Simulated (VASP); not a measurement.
# YSb in VASP: single point with HSE06

Aim: the single point of YSb with HSE06.

Program: VASP 6.6.1. These are calculated values, not measurements. Logs are shortened: lines on timing, memory, paths and dates and some standing lists are left out, and cuts for length are marked.

**1. The cell of the first run**

The cell holds a slab with vacuum, 10 atoms: a = 4.377 Å, b = 4.377 Å, c = 48.000 Å, α = 90.00°, β = 90.00°, γ = 90.00°.

**2. Single point, HSE06**

POSCAR reads:

```
YSb
1.0
    4.3769909755      0.0000000000      0.0000000000
    0.0000000000      4.3769909755      0.0000000000
    0.0000000000      0.0000000000     48.0000000000
Y Sb
5 5
Direct
    0.0000000000      0.0000000000      0.3752305046
    0.5000000000      0.5000000000      0.4361162430
    0.0000000000      0.0000000000      0.5000000000
    0.5000000000      0.5000000000      0.5638837570
    0.0000000000      0.0000000000      0.6247694954
    0.5000000000      0.5000000000      0.3706885695
    0.0000000000      0.0000000000      0.4368620176
    0.5000000000      0.5000000000      0.5000000000
    0.0000000000      0.0000000000      0.5631379824
    0.5000000000      0.5000000000      0.6293114305
```

INCAR.step1 reads:

```
ALGO = Normal
DIPOL = 0.5 0.5 0.500
EDIFF = 1E-5
ENCUT = 520
GGA = PE
IDIPOL = 3
ISIF = 2
ISMEAR = -1
LASPH = T
LCHARG = F
LDIPOL = T
LREAL = F
LWAVE = T
NBANDS = 51
NELM = 80
PREC = Accurate
SIGMA = 0.03
```

INCAR.step2 reads:

```
ALGO = Normal
DIPOL = 0.5 0.5 0.500
EDIFF = 1E-7
ENCUT = 520
GGA = PE
HFSCREEN = 0.2079
IDIPOL = 3
ISIF = 2
ISMEAR = -1
ISTART = 1
LASPH = T
LCHARG = F
LDIPOL = T
LHFCALC = T
LREAL = F
LWAVE = F
NBANDS = 51
NELM = 80
PREC = Accurate
PRECFOCK = Fast
SIGMA = 0.03
```

KPOINTS reads:

```
k-points
0
Gamma
  2 2 1
```

Potentials or basis: VASP PAW PBE potentials, release 64 (Y_sv, Sb).

The run is started by

```sh
> cat potpaw_PBE.64/Y_sv/POTCAR potpaw_PBE.64/Sb/POTCAR > POTCAR
> cp INCAR.step1 INCAR
> mpirun -np 2 vasp_std > vasp.out
> cp INCAR.step2 INCAR
> mpirun -np 2 vasp_std > vasp.out
```

OUTCAR:

```text
EDIFF = 1E-7
   ENCUT = 520
   GGA = PE
   HFSCREEN = 0.2079
   ISIF = 2
   ISMEAR = -1
   ISTART = 1
   LASPH = T
   LHFCALC = T
   LREAL = F
   NELM = 80
   PREC = Accurate
   PRECFOCK = Fast

 ion  position               nearest neighbor table
   1  0.000  0.000  0.375-   7 2.96   6 3.10   6 3.10   6 3.10   6 3.10   2 4.26   2 4.26   2 4.26
                             2 4.26
   2  0.500  0.500  0.436-   8 3.07   7 3.10   7 3.10   7 3.10   7 3.10   6 3.14   1 4.26   1 4.26
                             1 4.26   1 4.26
   3  0.000  0.000  0.500-   7 3.03   9 3.03   8 3.09   8 3.09   8 3.09   8 3.09
   4  0.500  0.500  0.564-   8 3.07   9 3.10   9 3.10   9 3.10   9 3.10  10 3.14   5 4.26   5 4.26
                             5 4.26   5 4.26
   5  0.000  0.000  0.625-   9 2.96  10 3.10  10 3.10  10 3.10  10 3.10   4 4.26   4 4.26   4 4.26
                             4 4.26
   6  0.500  0.500  0.371-   1 3.10   1 3.10   1 3.10   1 3.10   2 3.14
   7  0.000  0.000  0.437-   1 2.96   3 3.03   2 3.10   2 3.10   2 3.10   2 3.10
   8  0.500  0.500  0.500-   2 3.07   4 3.07   3 3.09   3 3.09   3 3.09   3 3.09
   9  0.000  0.000  0.563-   5 2.96   3 3.03   4 3.10   4 3.10   4 3.10   4 3.10
  10  0.500  0.500  0.629-   5 3.10   5 3.10   5 3.10   5 3.10   4 3.14

  LATTYP: Found a simple tetragonal cell.
 ALAT       =     4.3769909755
 C/A-ratio  =    10.9664379636

  Lattice vectors:

 A1 = (   4.3769909755,   0.0000000000,   0.0000000000)
 A2 = (   0.0000000000,   4.3769909755,   0.0000000000)
 A3 = (   0.0000000000,   0.0000000000,  48.0000000000)

Analysis of symmetry for initial positions (statically):
=====================================================================
 Subroutine PRICEL returns:
 Original cell was already a primitive cell.

 Routine SETGRP: Setting up the symmetry group for a
 simple tetragonal supercell.

 Subroutine GETGRP returns: Found 16 space group operations
 (whereof 16 operations were pure point group operations)
 out of a pool of 16 trial point group operations.

The static configuration has the point symmetry D_4h.

Analysis of symmetry for dynamics (positions and initial velocities):
=====================================================================
 Subroutine PRICEL returns:
 Original cell was already a primitive cell.

 Routine SETGRP: Setting up the symmetry group for a
 simple tetragonal supercell.

 Subroutine GETGRP returns: Found 16 space group operations
 (whereof 16 operations were pure point group operations)
 out of a pool of 16 trial point group operations.

The dynamic configuration has the point symmetry D_4h.

 Subroutine INISYM returns: Found 16 space group operations
 (whereof 16 operations are pure point group operations),
 and found     1 'primitive' translations

----------------------------------------------------------------------------------------

                                     Primitive cell

  volume of cell :     919.5864

  direct lattice vectors                    reciprocal lattice vectors
     4.376990976  0.000000000  0.000000000     0.228467458  0.000000000  0.000000000
     0.000000000  4.376990976  0.000000000     0.000000000  0.228467458  0.000000000
     0.000000000  0.000000000 48.000000000     0.000000000  0.000000000  0.020833333

  length of vectors
     4.376990976  4.376990976 48.000000000     0.228467458  0.228467458  0.020833333

  position of ions in fractional coordinates (direct lattice)
     0.000000000  0.000000000  0.375230505
     0.500000000  0.500000000  0.436116243
     0.000000000  0.000000000  0.500000000
     0.500000000  0.500000000  0.563883757
     0.000000000  0.000000000  0.624769495
     0.500000000  0.500000000  0.370688569
     0.000000000  0.000000000  0.436862018
     0.500000000  0.500000000  0.500000000
     0.000000000  0.000000000  0.563137982
     0.500000000  0.500000000  0.629311431

  ion indices of the primitive-cell ions
   primitive index   ion index
                 1           1
                 2           2
                 3           3
                 4           4
                 5           5
                 6           6
                 7           7
                 8           8
                 9           9
                10          10

----------------------------------------------------------------------------------------

 KPOINTS: k-points

Automatic generation of k-mesh.
 Grid dimensions read from file:
 generate k-points for:    2    2    1

 Generating k-lattice:

  Cartesian coordinates                     Fractional coordinates (reciprocal lattice)
     0.114233729  0.000000000  0.000000000     0.500000000  0.000000000  0.000000000
     0.000000000  0.114233729  0.000000000     0.000000000  0.500000000  0.000000000
     0.000000000  0.000000000  0.020833333     0.000000000  0.000000000  1.000000000

  Length of vectors
     0.114233729  0.114233729  0.020833333

  Shift w.r.t. Gamma in fractional coordinates (k-lattice)
     0.000000000  0.000000000  0.000000000

 Subroutine IBZKPT returns following result:
 ===========================================

 Found      3 irreducible k-points:

 Following reciprocal coordinates:
            Coordinates               Weight
  0.000000  0.000000  0.000000      1.000000
  0.500000  0.000000  0.000000      2.000000
  0.500000  0.500000  0.000000      1.000000
   k-points           NKPTS =      3   k-points in BZ     NKDIM =      4   number of bands    NBANDS=     52
   number of dos      NEDOS =    301   number of ions     NIONS =     10
   total plane-waves  NPLWV = 466560
   dimension x,y,z NGX =    36 NGY =   36 NGZ =  360
   dimension x,y,z NGXF=    72 NGYF=   72 NGZF=  720
   ions per type =               5   5
   NGX,Y,Z   is equivalent  to a cutoff of  13.67, 13.67, 12.47 a.u.
   NGXF,Y,Z  is equivalent  to a cutoff of  27.35, 27.35, 24.94 a.u.
 SYSTEM =  unknown system
   PREC   = accura    normal or accurate (medium, high low for compatibility)
   ISTART =      1    job   : 0-new  1-cont  2-samecut
   ICHARG =      0    charge: 1-file 2-atom 10-const
   ISPIN  =      1    spin polarized calculation?
   LNONCOLLINEAR =      F non collinear calculations
   LSORBIT =      F    spin-orbit coupling
   LASPH  =      T    aspherical Exc in radial PAW
   ENCUT  =  520.0 eV  38.22 Ry    6.18 a.u.   8.14  8.14 89.25*2*pi/ulx,y,z
   NELM   =     80;   NELMIN=  2; NELMDL=  0     # of ELM steps
   EDIFF  = 0.1E-06   stopping-criterion for ELM
   LREAL  =      F    real-space projection
   EDIFFG = 0.1E-05   stopping-criterion for IOM
   NSW    =      0    number of steps for IOM
   IBRION =     -1    ionic relax: 0-MD 1-quasi-New 2-CG
   NFREE  =      0    steps in history (QN), initial steepest desc. (CG)
   ISIF   =      2    stress and relaxation
   ISYM   =      3    0-nonsym 1-usesym 2-fastsym
   POTIM  = 0.5000    time-step for ionic-motion
   TEBEG  =    0.0;   TEEND  =   0.0 temperature during run
   PSTRESS=    0.0 pullay stress
   NELECT =      80.0000    total number of electrons
   NUPDOWN=      -1.0000    fix difference up-down
   EMIN   =  10.00;   EMAX   =-10.00  energy-range for DOS
   EFERMI =   0.00;   METHOD = LEGACY
   ISMEAR =    -1;   SIGMA  =   0.03  broadening in eV -4-tet -1-fermi 0-gaus
   EFERMI_NEDOS =   21; number of points for ismear=-14 and -15
   IALGO  =     38    algorithm
   IMIX   =      1    mixing-type and parameters
     AMIX     =   0.40;   BMIX     =  1.00
     AMIX_MAG =   1.60;   BMIX_MAG =  1.00
  volume/ion in A,a.u.               =      91.96       620.57
  Fermi-wavevector in a.u.,A,eV,Ry     =   0.725394  1.370796  7.159338  0.526197
  Thomas-Fermi vector in A             =   1.816105
   LORBIT       =      0    0 simple, 1 ext, 2 COOP (PROOUT), +10 PAW based schemes
   GGA     = PE    functional components
   LHFCALC =     T    Hartree Fock is set to
   PRECFOCK=fast      Normal, Fast or Accurate (Low or Medium for compatibility)
   ENCUT4O =  -1.0   cutoff for four orbital integrals eV
   NKREDX  =     1    reduce k-point grid by
   NKREDY  =     1    reduce k-point grid by
   NKREDZ  =     1    reduce k-point grid by
   AEXX    =    0.2500 exact exchange contribution
   HFSCREEN=    0.2079 screening length (either q_TF or 0.3 A-1)
   HFSCREENC=   0.2079 screening length for correlation (either q_TF or 0.3 A-1)
   ENCUTFOCK=  -1.0 apply spherical cutoff to Coloumb kernel
   IVDW    =     0    specifies the selected vdW correction
   LEPSILON=     F    determine dielectric tensor
   LRPA    =     F    only Hartree local field effects (RPA)
 non-spin polarized calculation
  energy-cutoff  :      520.00
  volume of cell :      919.59
 maximum number of plane-waves:     24904
 NGX is ok and might be reduce to    36
  NGX = 18; NGY = 18; NGZ =200

 number of electron      80.0000001 magnetization

 dipolmoment           0.000000      0.000000      0.000000 electrons x Angstroem

 Free energy of the ion-electron system (eV)
  ---------------------------------------------------
  ext. energy  EPLUGINS =         0.00000000
  ---------------------------------------------------
  free energy    TOTEN  =       -72.01877936 eV

  energy without entropy =      -72.00609571  energy(sigma->0) =      -72.01243754

 E-fermi :  -1.1563     XC(G=0):  -2.8463

 val. band max:       -1.2224311000   @ k =   0.0000   0.0000   0.0000
 cond. band min:      -1.0718928727   @ k =   0.5000   0.5000   0.0000
 fundamental gap:      0.1505382273
 Fermi energy:        -1.1562560827

 k-point     1 :       0.0000    0.0000    0.0000
  band No.  band energies     occupation
      1     -47.7978      2.00000
      2     -47.7978      2.00000
      3     -47.4836      2.00000
      4     -47.3060      2.00000
      5     -47.3059      2.00000
      6     -26.5228      2.00000
[... 44 lines left out ...]
     51       1.2643      0.00000
     52       1.5197      0.00000

 k-point     2 :       0.5000    0.0000    0.0000
  band No.  band energies     occupation
      1     -47.7958      2.00000
      2     -47.7958      2.00000
      3     -47.4816      2.00000
      4     -47.3041      2.00000
      5     -47.3040      2.00000
      6     -26.5159      2.00000
[... 44 lines left out ...]
     51       2.3712      0.00000
     52       2.3723      0.00000

 k-point     3 :       0.5000    0.5000    0.0000
  band No.  band energies     occupation
      1     -47.7931      2.00000
      2     -47.7931      2.00000
      3     -47.4787      2.00000
      4     -47.3011      2.00000
      5     -47.3010      2.00000
      6     -26.5080      2.00000
[... 44 lines left out ...]
     51       2.0600      0.00000
     52       2.1378      0.00000

------------------------ aborting loop because EDIFF is reached ----------------------------------------

 vacuum level on the upper side and lower side of the slab       (xc-potential included)         0.004         0.004

  FORCE on cell =-STRESS in cart. coord.  units (eV):
  Direction    XX          YY          ZZ          XY          YZ          ZX
  --------------------------------------------------------------------------------------
  -------------------------------------------------------------------------------------
  Total        1.7534573      1.7534573     -3.4583129      0.0000000      0.0000000      0.0000000
  in kB        3.0550141      3.0550141     -6.0253506      0.0000000      0.0000000      0.0000000
  external PRESSURE =       0.0282259 kB  Pullay stress =       0.0000000 kB

 VOLUME and BASIS-vectors are now :
 -----------------------------------------------------------------------------
  energy-cutoff  :      520.00
  volume of cell :      919.59
      direct lattice vectors                 reciprocal lattice vectors
     4.376990976  0.000000000  0.000000000     0.228467458  0.000000000  0.000000000
     0.000000000  4.376990976  0.000000000     0.000000000  0.228467458  0.000000000
     0.000000000  0.000000000 48.000000000     0.000000000  0.000000000  0.020833333

 POSITION                                       TOTAL-FORCE (eV/Angst)
 -----------------------------------------------------------------------------------
      0.00000      0.00000     18.01106         0.000000      0.000000      0.078711
      2.18850      2.18850     20.93358        -0.000000      0.000000     -0.154909
      0.00000      0.00000     24.00000        -0.000000     -0.000000      0.000000
      2.18850      2.18850     27.06642        -0.000000     -0.000000      0.154909
      0.00000      0.00000     29.98894        -0.000000     -0.000000     -0.078711
      2.18850      2.18850     17.79305        -0.000000     -0.000000      0.244455
      0.00000      0.00000     20.96938         0.000000     -0.000000      0.066054
      2.18850      2.18850     24.00000        -0.000000     -0.000000      0.000000
      0.00000      0.00000     27.03062        -0.000000     -0.000000     -0.066054
      2.18850      2.18850     30.20695         0.000000     -0.000000     -0.244455
 -----------------------------------------------------------------------------------
    total drift:                               -0.000000     -0.000000     -0.000000

  FREE ENERGIE OF THE ION-ELECTRON SYSTEM (eV)
  ---------------------------------------------------
  free  energy   TOTEN  =       -72.0187793623 eV

  energy  without entropy=      -72.0060957099  energy(sigma->0) =      -72.01243754

 vacuum level on the upper side and lower side of the slab         2.973         2.973
```

Wall time 39 min (2 MPI ranks of AMD EPYC 7R13 (Zen 3), shared host); peak memory 0.75 GiB.

What came out:

```yaml
Free_energy: -72.0188 eV
Largest_force: 0.244 eV/Å
Band_gap_on_the_k_mesh: 0.15 eV (least direct gap 0.35 eV)
```

Forces in eV/Å, atoms in the order of the input:
```
Y    0.000  0.000  0.079
Y    0.000  0.000 -0.155
Y    0.000  0.000  0.000
Y    0.000  0.000  0.155
Y    0.000  0.000 -0.079
Sb   0.000  0.000  0.244
Sb   0.000  0.000  0.066
Sb   0.000  0.000  0.000
Sb   0.000  0.000 -0.066
Sb   0.000  0.000 -0.244
```

Levels at points of the mesh, in eV from the valence-band top:
```tsv
k point	band 37	band 38	band 39	band 40	band 41	band 42	band 43	band 44
(0.00, 0.00, 0.00)	-0.32	-0.08	-0.08	0.00	0.35	0.35	0.50	1.09
(0.50, 0.00, 0.00)	-1.84	-1.82	-1.68	-1.67	2.20	2.24	2.80	3.10
(0.50, 0.50, 0.00)	-1.49	-1.49	-0.94	-0.58	0.15	0.15	1.32	1.32
```

Caveat: the k points lie up to 0.72 Å⁻¹ apart; the PAW data sets were made with another functional, which shifts forces and pressure a little; spin-orbit coupling is left out, which moves the levels of the heavy elements.
